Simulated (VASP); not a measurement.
Method: PBEsol GGA, VASP's PBE PAW potentials (set 64) (plane waves; VASP).

VASP ran on this input.

File KPOINTS:
```
Automatic mesh
0
Gamma
8 8 2
0 0 0
```

**INCAR**
```
ALGO = Normal
EDIFF = 1E-6
ENCUT = 300
GGA = PS
ISIF = 2
ISMEAR = 0
LASPH = .True.
LCHARG = .False.
LMAXMIX = 4
LREAL = .False.
LWAVE = .False.
NELM = 100
PREC = Accurate
SIGMA = 0.01
SYSTEM = MoS2
```

### POSCAR
```
MoS2
1.0
  3.1503900000   0.0000000000   0.0000000000
 -1.5751950000   2.7283180000   0.0000000000
  0.0000000000   0.0000000000  13.0334280000
Mo S
2 4
Direct
  0.0000000000   0.0000000000   0.2500000000
  0.0000000000   0.0000000000   0.7500000000
  0.3333330000   0.6666670000   0.3677400000
  0.6666670000   0.3333330000   0.6322600000
  0.6666670000   0.3333330000   0.8677400000
  0.3333330000   0.6666670000   0.1322600000
```

POTCAR, in this order: Mo_sv S (PBE.64 set). Program: vasp_std.

The resulting files:

### OSZICAR
```
       N       E                     dE             d eps       ncg     rms          rms(c)
DAV:   1     0.312649988603E+03    0.31265E+03   -0.23087E+04  1504   0.104E+03
DAV:   2    -0.333965671852E+02   -0.34605E+03   -0.33851E+03  1602   0.319E+02
DAV:   3    -0.493722987548E+02   -0.15976E+02   -0.15883E+02  1567   0.615E+01
DAV:   4    -0.497212096594E+02   -0.34891E+00   -0.34829E+00  1555   0.890E+00
DAV:   5    -0.497319473589E+02   -0.10738E-01   -0.10735E-01  1645   0.132E+00    0.373E+01
DAV:   6    -0.475063210635E+02    0.22256E+01   -0.20022E+01  1379   0.241E+01    0.132E+01
DAV:   7    -0.471501978104E+02    0.35612E+00   -0.78676E+00  1388   0.145E+01    0.847E+00
DAV:   8    -0.468501090767E+02    0.30009E+00   -0.13476E+00  1587   0.641E+00    0.284E+00
DAV:   9    -0.468588153033E+02   -0.87062E-02   -0.14871E-01  1680   0.176E+00    0.126E+00
DAV:  10    -0.468516412127E+02    0.71741E-02   -0.54775E-02  1508   0.132E+00    0.283E-01
DAV:  11    -0.468516957145E+02   -0.54502E-04   -0.24893E-03  1580   0.270E-01    0.126E-01
DAV:  12    -0.468516590235E+02    0.36691E-04   -0.24782E-04  1526   0.812E-02    0.637E-02
DAV:  13    -0.468516770721E+02   -0.18049E-04   -0.22191E-04  1676   0.738E-02    0.186E-02
DAV:  14    -0.468516761476E+02    0.92453E-06   -0.25881E-05  1494   0.292E-02    0.148E-02
DAV:  15    -0.468516774076E+02   -0.12600E-05   -0.37072E-06  1325   0.933E-03    0.357E-03
DAV:  16    -0.468516772342E+02    0.17337E-06   -0.57767E-07  1005   0.485E-03
   1 F= -.46851677E+02 E0= -.46851677E+02  d E =-.529153E-41
```

### OUTCAR
```
------------------------ aborting loop because EDIFF is reached ----------------------------------------
  FORCE on cell =-STRESS in cart. coord.  units (eV):
  Direction    XX          YY          ZZ          XY          YZ          ZX
  --------------------------------------------------------------------------------------
  Total        0.1738785      0.1738785      2.2126953      0.0000000      0.0000000      0.0000000
  in kB        2.4867864      2.4867868     31.6456648      0.0000000      0.0000000      0.0000000
  external PRESSURE =      12.2064126 kB  Pullay stress =       0.0000000 kB
  volume of cell :      112.03
      direct lattice vectors                 reciprocal lattice vectors
     3.150390000  0.000000000  0.000000000     0.317421018  0.183263095  0.000000000
    -1.575195000  2.728318000  0.000000000     0.000000000  0.366526189  0.000000000
     0.000000000  0.000000000 13.033428000     0.000000000  0.000000000  0.076725785
 POSITION                                       TOTAL-FORCE (eV/Angst)
 -----------------------------------------------------------------------------------
      0.00000      0.00000      3.25836        -0.000000      0.000000     -0.000000
      0.00000      0.00000      9.77507        -0.000000     -0.000000      0.000000
     -0.00000      1.81888      4.79291         0.000000     -0.000000      0.426140
      1.57520      0.90944      8.24052        -0.000000      0.000000     -0.426140
      1.57520      0.90944     11.30963        -0.000000      0.000000      0.426140
     -0.00000      1.81888      1.72380         0.000000     -0.000000     -0.426140
 -----------------------------------------------------------------------------------
    total drift:                                0.000000      0.000000      0.000000
  FREE ENERGIE OF THE ION-ELECTRON SYSTEM (eV)
  ---------------------------------------------------
  free  energy   TOTEN  =       -46.8516772342 eV

  energy  without entropy=      -46.8516772342  energy(sigma->0) =      -46.85167723
```
(Selected blocks of OUTCAR.)

At this cut-off the stress carries a Pulay error, which pulls relaxed volumes low.

The structure is a computed database's MoS2 entry with its geometry scaled, so the forces and stress are not those of the database's own structure; how it stands against other phases isn't given here. The cell was not relaxed at this level. The run is one of a series of settings (GGA = PS against the base run), some of them coarse on purpose.
